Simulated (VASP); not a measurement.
OSZICAR of a VASP run on HfGe (a trial cell in the CsCl structure, space group Pm-3m):

### OSZICAR
```
       N       E                     dE             d eps       ncg     rms          rms(c)
DAV:   1    -0.235437243633E+04   -0.23544E+04   -0.12318E+04   136   0.314E+03
DAV:   2    -0.248948872206E+04   -0.13512E+03   -0.13396E+03   136   0.513E+02
DAV:   3    -0.250126918735E+04   -0.11780E+02   -0.11773E+02   176   0.105E+02
DAV:   4    -0.250151014076E+04   -0.24095E+00   -0.24092E+00   144   0.156E+01
DAV:   5    -0.189790916004E+02    0.24825E+04   -0.81720E+00   144   0.375E+01    0.367E+01
DAV:   6    -0.185574943325E+02    0.42160E+00   -0.61820E-01   152   0.900E+00    0.205E+01
DAV:   7    -0.184477619080E+02    0.10973E+00   -0.34799E-01   136   0.314E+00    0.142E+01
DAV:   8    -0.184341673523E+02    0.13595E-01   -0.68313E-02   136   0.174E+00    0.929E+00
DAV:   9    -0.184302963206E+02    0.38710E-02   -0.76472E-03   168   0.693E-01    0.580E+00
DAV:  10    -0.184286135392E+02    0.16828E-02   -0.10906E-03   168   0.327E-01    0.347E+00
DAV:  11    -0.184280197170E+02    0.59382E-03   -0.42000E-04   192   0.123E-01    0.205E+00
DAV:  12    -0.184279038044E+02    0.11591E-03   -0.70505E-04   168   0.688E-02    0.120E+00
DAV:  13    -0.184282867509E+02   -0.38295E-03   -0.32001E-03   160   0.596E-02    0.713E-01
DAV:  14    -0.184307161133E+02   -0.24294E-02   -0.17277E-02   176   0.682E-02    0.438E-01
DAV:  15    -0.184420858434E+02   -0.11370E-01   -0.77977E-02   160   0.166E-01    0.437E-01
DAV:  16    -0.184744998486E+02   -0.32414E-01   -0.19626E-01   168   0.489E-01    0.720E-01
DAV:  17    -0.185129860103E+02   -0.38486E-01   -0.20491E-01   160   0.878E-01    0.908E-01
DAV:  18    -0.185323268008E+02   -0.19341E-01   -0.12006E-01   160   0.877E-01    0.952E-01
DAV:  19    -0.185395268064E+02   -0.72000E-02   -0.57851E-02   176   0.579E-01    0.896E-01
DAV:  20    -0.185427580087E+02   -0.32312E-02   -0.27015E-02   168   0.336E-01    0.748E-01
DAV:  21    -0.185444811705E+02   -0.17232E-02   -0.13322E-02   152   0.235E-01    0.570E-01
DAV:  22    -0.185454488759E+02   -0.96771E-03   -0.70912E-03   160   0.175E-01    0.407E-01
DAV:  23    -0.185459990726E+02   -0.55020E-03   -0.40095E-03   152   0.140E-01    0.279E-01
DAV:  24    -0.185463232197E+02   -0.32415E-03   -0.23842E-03   168   0.118E-01    0.188E-01
DAV:  25    -0.185465205126E+02   -0.19729E-03   -0.14540E-03   160   0.961E-02    0.126E-01
DAV:  26    -0.185466499025E+02   -0.12939E-03   -0.91958E-04   168   0.769E-02    0.844E-02
DAV:  27    -0.185467416086E+02   -0.91706E-04   -0.60170E-04   184   0.592E-02    0.569E-02
DAV:  28    -0.185468101960E+02   -0.68587E-04   -0.40744E-04   160   0.459E-02    0.387E-02
DAV:  29    -0.185468631711E+02   -0.52975E-04   -0.28608E-04   128   0.340E-02    0.263E-02
DAV:  30    -0.185469042153E+02   -0.41044E-04   -0.20708E-04   120   0.240E-02    0.178E-02
DAV:  31    -0.185469357930E+02   -0.31578E-04   -0.15311E-04   128   0.164E-02    0.122E-02
DAV:  32    -0.185469600115E+02   -0.24219E-04   -0.11436E-04    96   0.109E-02    0.849E-03
DAV:  33    -0.185469783058E+02   -0.18294E-04   -0.86095E-05    80   0.734E-03    0.610E-03
DAV:  34    -0.185469923232E+02   -0.14017E-04   -0.65079E-05    80   0.534E-03    0.462E-03
DAV:  35    -0.185470029545E+02   -0.10631E-04   -0.49278E-05    80   0.423E-03    0.368E-03
DAV:  36    -0.185470110373E+02   -0.80828E-05   -0.37321E-05    88   0.369E-03    0.306E-03
DAV:  37    -0.185470171231E+02   -0.60858E-05   -0.28271E-05    80   0.341E-03    0.259E-03
DAV:  38    -0.185470216906E+02   -0.45675E-05   -0.21415E-05    80   0.305E-03    0.222E-03
DAV:  39    -0.185470251822E+02   -0.34916E-05   -0.16225E-05    80   0.261E-03    0.190E-03
DAV:  40    -0.185470278288E+02   -0.26466E-05   -0.12296E-05    80   0.220E-03    0.163E-03
DAV:  41    -0.185470298280E+02   -0.19993E-05   -0.93211E-06    88   0.186E-03    0.140E-03
DAV:  42    -0.185470313535E+02   -0.15255E-05   -0.70679E-06    80   0.159E-03    0.120E-03
DAV:  43    -0.185470325089E+02   -0.11554E-05   -0.53610E-06    80   0.134E-03    0.103E-03
DAV:  44    -0.185470333879E+02   -0.87906E-06   -0.40671E-06    80   0.114E-03
   1 F= -.18547033E+02 E0= -.18543922E+02  d E =-.933397E-02
```

Task: Which electronic solver shows in the log?

Result: It is blocked Davidson (ALGO = Normal, or the opening steps of other solvers). The INCAR had ALGO = Normal.

Task: Can the final energy be trusted as converged?

Result: Self-consistency was reached, but in a state that breaks the cubic symmetry: a level at Γ that should be threefold degenerate came out split (8.53, 8.61 and 8.69 eV). In the log, the energy nearly settles at step 12, then falls to this lower state. So the energy shouldn't be taken as that of the symmetric crystal. It stopped with EDIFF = 1E-6, NELM = 100 (HSE06 screened hybrid, plane waves, VASP's PBE PAW potentials (set 64)).

The structure was generated: HfGe was put into the CsCl type (Pm-3m), which need not be its known phase. The cell was not relaxed at this level. The k-mesh is coarse (spacing up to 0.94 per Å, 2π included), so the numbers may not be converged in it.
